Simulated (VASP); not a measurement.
# CaO in VASP: single point with PBEsol

Aim: the single point of CaO with PBEsol.

Everything below comes from runs of VASP 6.6.1. Logs are shortened: lines on timing, memory, paths and dates and some standing lists are left out, and cuts for length are marked.

## (1) The cell of the first run

The cell holds a slab with vacuum, 8 atoms: a = 3.401 Å, b = 3.401 Å, c = 27.720 Å, α = 90.00°, β = 90.00°, γ = 120.00°.

## (2) Single point, PBEsol

Contents of POSCAR:

```
CaO
1.0
    3.4011836212      0.0000000000      0.0000000000
   -1.7005918106      2.9455114189      0.0000000000
    0.0000000000      0.0000000000     27.7196917818
Ca O
4 4
Direct
    0.6666666667      0.3333333333      0.3311314900
    0.3333333333      0.6666666667      0.4328385176
    0.0000000000      0.0000000000      0.5335864819
    0.6666666667      0.3333333333      0.6346812946
    0.0000000000      0.0000000000      0.3675949801
    0.6666666667      0.3333333333      0.4687844134
    0.3333333333      0.6666666667      0.5692305275
    0.0000000000      0.0000000000      0.6621522949
```

Contents of INCAR.step1:

```
PREC = Accurate ; ENCUT = 520
EDIFF = 1E-6 ; ISMEAR = -1
SIGMA = 0.03 ; LREAL = F
LASPH = T ; NELM = 100
ALGO = Normal ; ISIF = 2
LWAVE = F ; LCHARG = T
LDIPOL = T ; IDIPOL = 3
DIPOL = 0.5 0.5 0.500 ; GGA = PS
NBANDS = 42
```

Contents of KPOINTS.step1:

```
Automatic mesh
0
Gamma
  12 12 1
```

Contents of INCAR.step2:

```
PREC = Accurate ; ENCUT = 520
EDIFF = 1E-6 ; ISMEAR = -5
SIGMA = 0.03 ; LREAL = F
LASPH = T ; NELM = 100
ALGO = Normal ; ISIF = 2
LWAVE = F ; LCHARG = F
LDIPOL = T ; IDIPOL = 3
DIPOL = 0.5 0.5 0.500 ; GGA = PS
LORBIT = 10 ; NBANDS = 42
NEDOS = 2001 ; ICHARG = 11
```

Contents of KPOINTS.step2:

```
Automatic mesh
0
Gamma
  18 18 1
```

Potentials or basis: VASP PAW PBE potentials, release 64 (Ca_sv, O).

Started as:

```console
cat potpaw_PBE.64/Ca_sv/POTCAR potpaw_PBE.64/O/POTCAR > POTCAR
cp INCAR.step1 INCAR
cp KPOINTS.step1 KPOINTS
mpirun -np 1 vasp_std > vasp.out
cp INCAR.step2 INCAR
cp KPOINTS.step2 KPOINTS
mpirun -np 1 vasp_std > vasp.out
```

OUTCAR:

```text
PREC = Accurate
   ENCUT = 520
   EDIFF = 1E-6
   ISMEAR = -5
   LREAL = F
   LASPH = T
   NELM = 100
   ISIF = 2
   GGA = PS
   LORBIT = 10
   ICHARG = 11

 ion  position               nearest neighbor table
   1  0.667  0.333  0.331-   5 2.21   5 2.21   5 2.21
   2  0.333  0.667  0.433-   6 2.20   6 2.20   6 2.20
   3  0.000  0.000  0.534-   7 2.20   7 2.20   7 2.20
   4  0.667  0.333  0.635-   8 2.11   8 2.11   8 2.11
   5  0.000  0.000  0.368-   1 2.21   1 2.21   1 2.21
   6  0.667  0.333  0.469-   2 2.20   2 2.20   2 2.20
   7  0.333  0.667  0.569-   3 2.20   3 2.20   3 2.20
   8  0.000  0.000  0.662-   4 2.11   4 2.11   4 2.11

  LATTYP: Found a hexagonal cell.
 ALAT       =     3.4011836212
 C/A-ratio  =     8.1500133098

  Lattice vectors:

 A1 = (   3.4011836212,   0.0000000000,   0.0000000000)
 A2 = (  -1.7005918106,   2.9455114189,   0.0000000000)
 A3 = (   0.0000000000,   0.0000000000,  27.7196917818)

Analysis of symmetry for initial positions (statically):
=====================================================================
 Subroutine PRICEL returns:
 Original cell was already a primitive cell.

 Routine SETGRP: Setting up the symmetry group for a
 hexagonal supercell.

 Subroutine GETGRP returns: Found  6 space group operations
 (whereof  6 operations were pure point group operations)
 out of a pool of 24 trial point group operations.

The static configuration has the point symmetry C_3v.

Analysis of symmetry for dynamics (positions and initial velocities):
=====================================================================
 Subroutine PRICEL returns:
 Original cell was already a primitive cell.

 Routine SETGRP: Setting up the symmetry group for a
 hexagonal supercell.

 Subroutine GETGRP returns: Found  6 space group operations
 (whereof  6 operations were pure point group operations)
 out of a pool of 24 trial point group operations.

The dynamic configuration has the point symmetry C_3v.

 Subroutine INISYM returns: Found  6 space group operations
 (whereof  6 operations are pure point group operations),
 and found     1 'primitive' translations

----------------------------------------------------------------------------------------

                                     Primitive cell
[... 126 lines left out ...]
  volume/ion in A,a.u.               =      34.71       234.25
  Fermi-wavevector in a.u.,A,eV,Ry     =   1.003710  1.896738 13.706980  1.007435
  Thomas-Fermi vector in A             =   2.136280
   LORBIT       =     10    0 simple, 1 ext, 2 COOP (PROOUT), +10 PAW based schemes
   GGA     = PS    functional components
   LHFCALC =     F    Hartree Fock is set to
   AEXX    =    0.0000 exact exchange contribution
   IVDW    =     0    specifies the selected vdW correction
   LEPSILON=     F    determine dielectric tensor
   LRPA    =     F    only Hartree local field effects (RPA)
 non-spin polarized calculation
 Fermi weights with tetrahedron method with Bloechl corrections
  energy-cutoff  :      520.00
  volume of cell :      277.70
 maximum number of plane-waves:      7519
 NGX is ok and might be reduce to    28

 number of electron      63.9999994 magnetization

 dipolmoment           0.000000      0.000000      0.225670 electrons x Angstroem

 Free energy of the ion-electron system (eV)
  ---------------------------------------------------
  ext. energy  EPLUGINS =         0.00000000
  ---------------------------------------------------
  free energy    TOTEN  =       -48.82461273 eV

  energy without entropy =      -48.82461273  energy(sigma->0) =      -48.82461273

 E-fermi :  -2.0162     XC(G=0):  -4.9380

 val. band max:       -2.0176039876   @ k =   0.3889   0.1667   0.0000
 cond. band min:      -2.0149521354   @ k =   0.3333   0.1111   0.0000
 fundamental gap:      0.0026518522
 Fermi energy:        -2.0162082395

 k-point     1 :       0.0000    0.0000    0.0000
  band No.  band energies     occupation
      1     -43.1929      2.00000
      2     -41.3998      2.00000
      3     -39.8341      2.00000
      4     -38.3399      2.00000
      5     -24.6593      2.00000
      6     -24.1220      2.00000
[... 1069 lines left out ...]
     41       3.8288      0.00000
     42       3.9562      0.00000

 [... further k-points ...]

------------------------ aborting loop because EDIFF is reached ----------------------------------------

 vacuum level on the upper side and lower side of the slab       (xc-potential included)         1.809        -2.193

  FORCE on cell =-STRESS in cart. coord.  units (eV):
  Direction    XX          YY          ZZ          XY          YZ          ZX
  --------------------------------------------------------------------------------------
  -------------------------------------------------------------------------------------
  Total        5.7032316      5.7032316     -0.0128218      0.0000000      0.0000000     -0.0000000
  in kB       32.9042808     32.9042808     -0.0739745      0.0000000      0.0000000     -0.0000000
  external PRESSURE =      21.9115291 kB  Pullay stress =       0.0000000 kB

 VOLUME and BASIS-vectors are now :
 -----------------------------------------------------------------------------
  energy-cutoff  :      520.00
  volume of cell :      277.70
      direct lattice vectors                 reciprocal lattice vectors
     3.401183621  0.000000000  0.000000000     0.294015293  0.169749809  0.000000000
    -1.700591811  2.945511419  0.000000000     0.000000000  0.339499617  0.000000000
     0.000000000  0.000000000 27.719691782     0.000000000  0.000000000  0.036075437

 POSITION                                       TOTAL-FORCE (eV/Angst)
 -----------------------------------------------------------------------------------
      1.70059      0.98184      9.17886         0.000000     -0.000000     -0.107424
     -0.00000      1.96367     11.99815         0.000000     -0.000000     -0.051363
      0.00000      0.00000     14.79085        -0.000000     -0.000000     -0.043265
      1.70059      0.98184     17.59317        -0.000000      0.000000     -0.040693
      0.00000      0.00000     10.18962        -0.000000     -0.000000      0.072985
      1.70059      0.98184     12.99456         0.000000      0.000000      0.057889
     -0.00000      1.96367     15.77889         0.000000     -0.000000      0.047908
      0.00000      0.00000     18.35466        -0.000000     -0.000000      0.063964
 -----------------------------------------------------------------------------------
    total drift:                               -0.001522      0.000878     -0.064126

  FREE ENERGIE OF THE ION-ELECTRON SYSTEM (eV)
  ---------------------------------------------------
  free  energy   TOTEN  =       -48.8246127309 eV

  energy  without entropy=      -48.8246127309  energy(sigma->0) =      -48.82461273

 vacuum level on the upper side and lower side of the slab         5.696         1.616

 total charge

# of ion       s       p       d       tot
------------------------------------------
    1        2.070   5.866   0.338   8.273
    2        2.050   5.878   0.369   8.297
    3        2.049   5.879   0.372   8.299
    4        2.053   5.881   0.415   8.349
    5        1.556   3.433   0.000   4.989
    6        1.552   3.441   0.000   4.992
    7        1.553   3.437   0.000   4.990
    8        1.580   3.348   0.000   4.928
--------------------------------------------------
tot         14.462  37.162   1.494  53.118
```

OUTCAR.step1:

```text
PREC = Accurate
   ENCUT = 520
   EDIFF = 1E-6
   ISMEAR = -1
   LREAL = F
   LASPH = T
   NELM = 100
[... 1098 lines left out ...]
     -0.00000      1.96367     15.77889        -0.000000      0.000000      0.048879
      0.00000      0.00000     18.35466         0.000000     -0.000000      0.070510
 -----------------------------------------------------------------------------------
    total drift:                               -0.000000     -0.000000      0.004263

  FREE ENERGIE OF THE ION-ELECTRON SYSTEM (eV)
  ---------------------------------------------------
  free  energy   TOTEN  =       -48.8399109887 eV

  energy  without entropy=      -48.8079146177  energy(sigma->0) =      -48.82391280

 vacuum level on the upper side and lower side of the slab         5.693         1.618
```

OSZICAR.step1:

```text
N       E                     dE             d eps       ncg     rms          rms(c)
DAV:   1     0.711375689038E+03    0.71138E+03   -0.32246E+04  1748   0.137E+03
DAV:   2     0.140884928776E+02   -0.69729E+03   -0.67541E+03  1982   0.414E+02
DAV:   3    -0.557648175165E+02   -0.69853E+02   -0.69234E+02  2322   0.117E+02
[... 41 lines left out ...]
DAV:  45    -0.488399244458E+02    0.38598E-05   -0.12237E-05  1966   0.169E-02    0.404E-02
DAV:  46    -0.488399170568E+02    0.73890E-05   -0.64500E-06  1848   0.120E-02    0.291E-02
DAV:  47    -0.488399199308E+02   -0.28740E-05   -0.51067E-06  1736   0.106E-02    0.290E-02
DAV:  48    -0.488399105876E+02    0.93432E-05   -0.50084E-06  1648   0.109E-02    0.930E-03
DAV:  49    -0.488399109887E+02   -0.40111E-06   -0.16101E-06  1486   0.615E-03
   1 F= -.48839911E+02 E0= -.48823913E+02  d E =-.319964E-01
```

Run time: 18 min. Hardware: 1 thread of Intel Xeon Platinum 8559C (Emerald Rapids), shared host; peak memory 0.57 GiB.

Results:

| Item | Value |
| --- | --- |
| Valence electrons inside the program's atomic spheres | Ca 8.27, 8.30, 8.35 (each value once); O 4.99, 4.93 (each value once) |

Levels at points of the mesh, in eV from the Fermi level:
```
           k point  band 30  band 31  band 32  band 33  band 34  band 35
(0.00, 0.00, 0.00)    -1.17    -0.50    -0.46    -0.46     2.05     3.52
(0.50, 0.00, 0.00)    -0.82    -0.02     0.02     0.92     1.74     2.55
```

Caveat: the PAW data sets were made with another functional, which shifts forces and pressure a little.
